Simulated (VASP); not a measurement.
# LaPb3 (P1) in VASP: single point with PBE

Aim: the single point of LaPb3 with PBE.

Everything below comes from runs of VASP 6.6.1. Logs are shortened: lines on timing, memory, paths and dates and some standing lists are left out, and cuts for length are marked.

## 1. The cell of the first run

The typed cell holds 4 atoms: a = 5.069 Å, b = 5.081 Å, c = 5.055 Å, α = 90.30°, β = 90.12°, γ = 90.30°.

## 2. Single point, PBE

Input file INCAR:

```
  PREC = Accurate
  ENCUT = 400
  EDIFF = 1E-6
  ISMEAR = 1
  SIGMA = 0.15
  LREAL = F
  LASPH = T
  NELM = 200
  ALGO = Normal
  ISIF = 2
  LWAVE = F
  LCHARG = F
  GGA = PE
  NBANDS = 34
  GGA_COMPAT = F
  LMAXMIX = 6
```

Input file KPOINTS:

```
regular mesh
0
Gamma
  3 3 3
```

Input file POSCAR:

```
LaPb3
1.0
    5.0693900000     -0.0131610000     -0.0053690000
   -0.0131610000      5.0813460000     -0.0130880000
   -0.0053690000     -0.0130880000      5.0549440000
La Pb
1 3
Direct
    0.0052217097      1.0222911738      1.0159263450
    0.0560472058      0.5105517874      0.4821703305
    0.5466137241      0.9866245587      0.4878340317
    0.5185813987      0.5271024275      0.9929524402
```

Potentials or basis: VASP PAW PBE potentials, release 64 (La, Pb_d).

Run with:

```console
$ cat potpaw_PBE.64/La/POTCAR potpaw_PBE.64/Pb_d/POTCAR > POTCAR
$ mpirun -np 1 vasp_std > vasp.out
```

OUTCAR:

```text
PREC = Accurate
   ENCUT = 400
   EDIFF = 1E-6
   ISMEAR = 1
   LREAL = F
   LASPH = T
   NELM = 200
   ISIF = 2
   GGA = PE

 ion  position               nearest neighbor table
   1  0.005  0.022  0.016-   3 3.34   2 3.42   4 3.52   2 3.53   3 3.54   4 3.57   4 3.63   3 3.64
                             4 3.65   2 3.68   2 3.75   3 3.84
   2  0.056  0.511  0.482-   4 3.41   1 3.42   3 3.46   4 3.48   1 3.53   3 3.55   3 3.65   4 3.68
                             1 3.68   3 3.70   1 3.75   4 3.76
   3  0.547  0.987  0.488-   1 3.34   4 3.42   2 3.46   4 3.47   1 3.54   2 3.55   1 3.64   2 3.65
                             2 3.70   4 3.73   4 3.74   1 3.84
   4  0.519  0.527  0.993-   2 3.41   3 3.42   3 3.47   2 3.48   1 3.52   1 3.57   1 3.63   1 3.65
                             2 3.68   3 3.73   3 3.74   2 3.76

  LATTYP: Found a triclinic cell.
 ALAT       =     7.1590705790
 B/A-ratio  =     0.7081100642
 C/A-ratio  =     0.7060921860
 COS(alpha) =     0.0021144918
 COS(beta)  =     0.0051612151
 COS(gamma) =     0.7044309449

  Lattice vectors:

 A1 = (   5.0562290000,   5.0681850000,  -0.0184570000)
 A2 = (   5.0693900000,  -0.0131610000,  -0.0053690000)
 A3 = (   0.0053690000,   0.0130880000,  -5.0549440000)

Analysis of symmetry for initial positions (statically):
=====================================================================
 Subroutine PRICEL returns:
 Original cell was already a primitive cell.

 Routine SETGRP: Setting up the symmetry group for a
 triclinic supercell.

 Subroutine GETGRP returns: Found  1 space group operations
 (whereof  1 operations were pure point group operations)
 out of a pool of  2 trial point group operations.

The static configuration has the point symmetry C_1 .

Analysis of symmetry for dynamics (positions and initial velocities):
=====================================================================
 Subroutine PRICEL returns:
 Original cell was already a primitive cell.

 Routine SETGRP: Setting up the symmetry group for a
 triclinic supercell.

 Subroutine GETGRP returns: Found  1 space group operations
 (whereof  1 operations were pure point group operations)
 out of a pool of  2 trial point group operations.

The dynamic configuration has the point symmetry C_1 .

 Subroutine INISYM returns: Found  1 space group operations
 (whereof  1 operations are pure point group operations),
 and found     1 'primitive' translations

----------------------------------------------------------------------------------------

                                     Primitive cell

  volume of cell :     130.2101

  direct lattice vectors                    reciprocal lattice vectors
     5.069390000 -0.013161000 -0.005369000     0.197263944  0.000511469  0.000210844
    -0.013161000  5.081346000 -0.013088000     0.000511469  0.196800888  0.000510090
    -0.005369000 -0.013088000  5.054944000     0.000210844  0.000510090  0.197827673

  length of vectors
     5.069409927  5.081379899  5.054963795     0.197264719  0.196802214  0.197828443

  position of ions in fractional coordinates (direct lattice)
     0.005221710  0.022291174  0.015926345
     0.056047206  0.510551787  0.482170330
     0.546613724  0.986624559  0.487834032
     0.518581399  0.527102427  0.992952440

  ion indices of the primitive-cell ions
   primitive index   ion index
                 1           1
                 2           2
                 3           3
                 4           4

----------------------------------------------------------------------------------------

 KPOINTS: regular mesh

Automatic generation of k-mesh.
 Grid dimensions read from file:
 generate k-points for:    3    3    3

 Generating k-lattice:

  Cartesian coordinates                     Fractional coordinates (reciprocal lattice)
     0.065754648  0.000170490  0.000070281     0.333333333  0.000000000  0.000000000
     0.000170490  0.065600296  0.000170030     0.000000000  0.333333333 -0.000000000
     0.000070281  0.000170030  0.065942558     0.000000000 -0.000000000  0.333333333

  Length of vectors
     0.065754906  0.065600738  0.065942814

  Shift w.r.t. Gamma in fractional coordinates (k-lattice)
     0.000000000  0.000000000  0.000000000

 Subroutine IBZKPT returns following result:
 ===========================================

 Found     14 irreducible k-points:

 Following reciprocal coordinates:
            Coordinates               Weight
  0.000000  0.000000  0.000000      1.000000
  0.333333  0.000000  0.000000      2.000000
  0.000000  0.333333  0.000000      2.000000
  0.333333  0.333333  0.000000      2.000000
 -0.333333  0.333333 -0.000000      2.000000
  0.000000  0.000000  0.333333      2.000000
  0.333333 -0.000000  0.333333      2.000000
 -0.333333 -0.000000  0.333333      2.000000
  0.000000  0.333333  0.333333      2.000000
  0.333333  0.333333  0.333333      2.000000
 -0.333333  0.333333  0.333333      2.000000
  0.000000 -0.333333  0.333333      2.000000
  0.333333 -0.333333  0.333333      2.000000
 -0.333333 -0.333333  0.333333      2.000000
   k-points           NKPTS =     14   k-points in BZ     NKDIM =     14   number of bands    NBANDS=     34
   number of dos      NEDOS =    301   number of ions     NIONS =      4
   total plane-waves  NPLWV =  46656
   dimension x,y,z NGX =    36 NGY =   36 NGZ =   36
   dimension x,y,z NGXF=    72 NGYF=   72 NGZF=   72
   ions per type =               1   3
   NGX,Y,Z   is equivalent  to a cutoff of  11.81, 11.78, 11.84 a.u.
   NGXF,Y,Z  is equivalent  to a cutoff of  23.61, 23.56, 23.68 a.u.
 SYSTEM =  unknown system
   PREC   = accura    normal or accurate (medium, high low for compatibility)
   ISTART =      0    job   : 0-new  1-cont  2-samecut
   ICHARG =      2    charge: 1-file 2-atom 10-const
   ISPIN  =      1    spin polarized calculation?
   LNONCOLLINEAR =      F non collinear calculations
   LSORBIT =      F    spin-orbit coupling
   LASPH  =      T    aspherical Exc in radial PAW
   ENCUT  =  400.0 eV  29.40 Ry    5.42 a.u.   8.27  8.29  8.24*2*pi/ulx,y,z
   NELM   =    200;   NELMIN=  2; NELMDL= -5     # of ELM steps
   EDIFF  = 0.1E-05   stopping-criterion for ELM
   LREAL  =      F    real-space projection
   EDIFFG = 0.1E-04   stopping-criterion for IOM
   NSW    =      0    number of steps for IOM
   IBRION =     -1    ionic relax: 0-MD 1-quasi-New 2-CG
   NFREE  =      0    steps in history (QN), initial steepest desc. (CG)
   ISIF   =      2    stress and relaxation
   ISYM   =      2    0-nonsym 1-usesym 2-fastsym
   POTIM  = 0.5000    time-step for ionic-motion
   TEBEG  =    0.0;   TEEND  =   0.0 temperature during run
   PSTRESS=    0.0 pullay stress
   NELECT =      53.0000    total number of electrons
   NUPDOWN=      -1.0000    fix difference up-down
   EMIN   =  10.00;   EMAX   =-10.00  energy-range for DOS
   EFERMI =   0.00;   METHOD = LEGACY
   ISMEAR =     1;   SIGMA  =   0.15  broadening in eV -4-tet -1-fermi 0-gaus
   EFERMI_NEDOS =   21; number of points for ismear=-14 and -15
   IALGO  =     38    algorithm
   IMIX   =      4    mixing-type and parameters
     AMIX     =   0.40;   BMIX     =  1.00
     AMIX_MAG =   1.60;   BMIX_MAG =  1.00
  volume/ion in A,a.u.               =      32.55       219.68
  Fermi-wavevector in a.u.,A,eV,Ry     =   1.213255  2.292719 20.027596  1.471987
  Thomas-Fermi vector in A             =   2.348713
   LORBIT       =      0    0 simple, 1 ext, 2 COOP (PROOUT), +10 PAW based schemes
   GGA     = PE    functional components
   LHFCALC =     F    Hartree Fock is set to
   AEXX    =    0.0000 exact exchange contribution
   IVDW    =     0    specifies the selected vdW correction
   LEPSILON=     F    determine dielectric tensor
   LRPA    =     F    only Hartree local field effects (RPA)
 non-spin polarized calculation
 Methfessel and Paxton  Order N= 1 SIGMA  =   0.15
  energy-cutoff  :      400.00
  volume of cell :      130.21
 maximum number of plane-waves:      2370
 NGX is ok and might be reduce to    36
   NGX = 17   NGY = 17   NGZ = 17

 number of electron      53.0000006 magnetization

 Free energy of the ion-electron system (eV)
  ---------------------------------------------------
  ext. energy  EPLUGINS =         0.00000000
  ---------------------------------------------------
  free energy    TOTEN  =       -17.15334735 eV

  energy without entropy =      -17.12794455  energy(sigma->0) =      -17.14487975

 E-fermi :   7.4403     XC(G=0):  -9.9078

 val. band max:        7.4341003722   @ k =   0.0000   0.3333   0.0000
 cond. band min:       7.4470234464   @ k =   0.3333   0.0000   0.0000
 fundamental gap:      0.0129230743
 Fermi energy:         7.4403283102

 k-point     1 :       0.0000    0.0000    0.0000
  band No.  band energies     occupation
      1     -25.8645      2.00000
      2      -9.7897      2.00000
      3      -9.7532      2.00000
      4      -9.7288      2.00000
      5      -9.7198      2.00000
      6      -9.6681      2.00000
[... 26 lines left out ...]
     33       8.9837     -0.00000
     34       9.1015     -0.00000

 k-point     2 :       0.3333    0.0000    0.0000
  band No.  band energies     occupation
      1     -25.8631      2.00000
      2      -9.8832      2.00000
      3      -9.8415      2.00000
      4      -9.8232      2.00000
      5      -9.7055      2.00000
      6      -9.6406      2.00000
[... 26 lines left out ...]
     33       9.0194     -0.00000
     34       9.0736     -0.00000

 k-point     3 :       0.0000    0.3333    0.0000
  band No.  band energies     occupation
      1     -25.8632      2.00000
      2      -9.8792      2.00000
      3      -9.8482      2.00000
      4      -9.8152      2.00000
      5      -9.7156      2.00000
      6      -9.6331      2.00000
[... 26 lines left out ...]
     33       9.0190     -0.00000
     34       9.0735     -0.00000

 k-point     4 :       0.3333    0.3333    0.0000
  band No.  band energies     occupation
      1     -25.8621      2.00000
      2      -9.9322      2.00000
      3      -9.8722      2.00000
      4      -9.7780      2.00000
      5      -9.6615      2.00000
      6      -9.6506      2.00000
[... 26 lines left out ...]
     33       9.0346     -0.00000
     34       9.1023     -0.00000

 k-point     5 :      -0.3333    0.3333   -0.0000
  band No.  band energies     occupation
      1     -25.8621      2.00000
      2      -9.9352      2.00000
      3      -9.8547      2.00000
      4      -9.7913      2.00000
      5      -9.6663      2.00000
      6      -9.6570      2.00000
[... 251 lines left out ...]
 k-point    12 :       0.0000   -0.3333    0.3333
  band No.  band energies     occupation
      1     -25.8620      2.00000
      2      -9.9175      2.00000
      3      -9.8679      2.00000
      4      -9.7941      2.00000
      5      -9.6607      2.00000
      6      -9.6478      2.00000
[... 26 lines left out ...]
     33       9.0331     -0.00000
     34       9.0974     -0.00000

 k-point    13 :       0.3333   -0.3333    0.3333
  band No.  band energies     occupation
      1     -25.8611      2.00000
      2      -9.8795      2.00000
      3      -9.7904      2.00000
      4      -9.7603      2.00000
      5      -9.6762      2.00000
      6      -9.6391      2.00000
[... 26 lines left out ...]
     33       9.0521     -0.00000
     34       9.2521     -0.00000

 k-point    14 :      -0.3333   -0.3333    0.3333
  band No.  band energies     occupation
      1     -25.8611      2.00000
      2      -9.9068      2.00000
      3      -9.7748      2.00000
      4      -9.7390      2.00000
      5      -9.6719      2.00000
      6      -9.6362      2.00000
[... 26 lines left out ...]
     33       9.0493     -0.00000
     34       9.2400     -0.00000

------------------------ aborting loop because EDIFF is reached ----------------------------------------

  FORCE on cell =-STRESS in cart. coord.  units (eV):
  Direction    XX          YY          ZZ          XY          YZ          ZX
  --------------------------------------------------------------------------------------
  -------------------------------------------------------------------------------------
  Total       -1.7567761     -1.8544138     -1.2279887      0.1665939      0.1648547     -0.2888242
  in kB      -21.6163564    -22.8177449    -15.1098603      2.0498651      2.0284644     -3.5538551
  external PRESSURE =     -19.8479872 kB  Pullay stress =       0.0000000 kB

 VOLUME and BASIS-vectors are now :
 -----------------------------------------------------------------------------
  energy-cutoff  :      400.00
  volume of cell :      130.21
      direct lattice vectors                 reciprocal lattice vectors
     5.069390000 -0.013161000 -0.005369000     0.197263944  0.000511469  0.000210844
    -0.013161000  5.081346000 -0.013088000     0.000511469  0.196800888  0.000510090
    -0.005369000 -0.013088000  5.054944000     0.000210844  0.000510090  0.197827673

 POSITION                                       TOTAL-FORCE (eV/Angst)
 -----------------------------------------------------------------------------------
      0.02609      0.11299      0.08019         0.410317     -0.082463     -0.467920
      0.27482      2.58724      2.43036        -0.183085      0.035268      0.267174
      2.75539      4.99980      2.45013        -0.298239      0.235371      0.235102
      2.61662      2.65857      5.00964         0.071007     -0.188176     -0.034356
 -----------------------------------------------------------------------------------
    total drift:                               -0.000402      0.000433      0.000489

  FREE ENERGIE OF THE ION-ELECTRON SYSTEM (eV)
  ---------------------------------------------------
  free  energy   TOTEN  =       -17.1533473463 eV

  energy  without entropy=      -17.1279445465  energy(sigma->0) =      -17.14487975
```

Wall time 90 s (1 thread of Intel Xeon (Emerald Rapids), shared host); peak memory 0.22 GiB.

Results:

```
Free energy            : -17.1533 eV
Pressure               : -2.0 GPa
Largest force          : 0.628 eV/Å
Band gap on the k mesh : zero (an odd number of electrons rules out a gap without spin polarisation)
```

Forces on the atoms (eV/Å):
```
La   0.410 -0.082 -0.468
Pb  -0.183  0.035  0.267
Pb  -0.298  0.235  0.235
Pb   0.071 -0.188 -0.034
```

Stress tensor (GPa, compression positive):
```
-2.16  0.20 -0.36
 0.20 -2.28  0.20
-0.36  0.20 -1.51
```

Caveat: the k points lie up to 0.41 Å⁻¹ apart, too coarse for converged energies and pressures of a metal; spin-orbit coupling is left out, which moves the levels of the heavy elements.
